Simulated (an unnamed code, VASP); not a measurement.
## CaCd2Ga2 in VASP and in the unnamed code

```
Cd Ca Ga
1.0
     2.30289    3.98868   -0.00018
    -2.30289    3.98868   -0.00040
     0.00036   -0.00054    6.98483
Cd Ca Ga
2 1 2
Direct
  0.33407 0.33344 0.65977
  0.66740 0.66698 0.34137
  0.00074 0.00021 0.00057
  0.33407 0.33363 0.25294
  0.66741 0.66679 0.74820
```

The cell was built by a generator and needn't be a form met in nature.

Alike in both runs: functional PBE; k mesh 5 × 5 × 3; no spin polarisation.

The unnamed code relaxed the structure, and its values are those at the end. VASP's run is a single point on that final structure, the one shown.

|  | VASP | unnamed code |
| --- | --- | --- |
| version | VASP 6.6.1 | unnamed code |
| potentials or method | VASP PAW PBE potentials, release 64 (Cd, Ca_sv, Ga_d) | PAW plane waves |
| plane-wave cutoff (eV) | 520 | 420 |
| occupations | fermi-dirac, width 0.1 eV | fermi-dirac |
| valence electrons in the cell | 60 | 76 |

VASP gave:

```
gap on the k mesh at the Fermi level (eV) : none
pressure (GPa)                            : 0.1
rms of the force components (eV/Å)        : 0.005
```

Question: Estimate the unnamed code's values.

Answer: gap on the k mesh at the Fermi level (eV): none; pressure (GPa): 0.0; rms of the force components (eV/Å): 0.001.

A gap of «none» marks a metal or a gap that the smearing closes. The two sets of potentials don't hold the same shells in valence. The unnamed code warned: «displaced_walk_ended_near_start_symmetry».

Cost of the runs:

|  | VASP | unnamed code |
| --- | --- | --- |
| wall time | not given | 145 s |
| run on | 1 core | 1 thread |
| processor | Intel Xeon Platinum 8488C (Sapphire Rapids) | Arm Neoverse V2 |
| launch command | `mpirun -np 1 vasp_std > vasp.out` | `dft run input.yaml --threads 1 --pin off --max-ram 2560MiB --backend cpu --events-out ev --progress --plain --runs-dir out` |

Each run was timed once on a shared host, so it is rough. The unnamed code's time covers its whole relaxation, of 7 steps. The unnamed code was a development build.
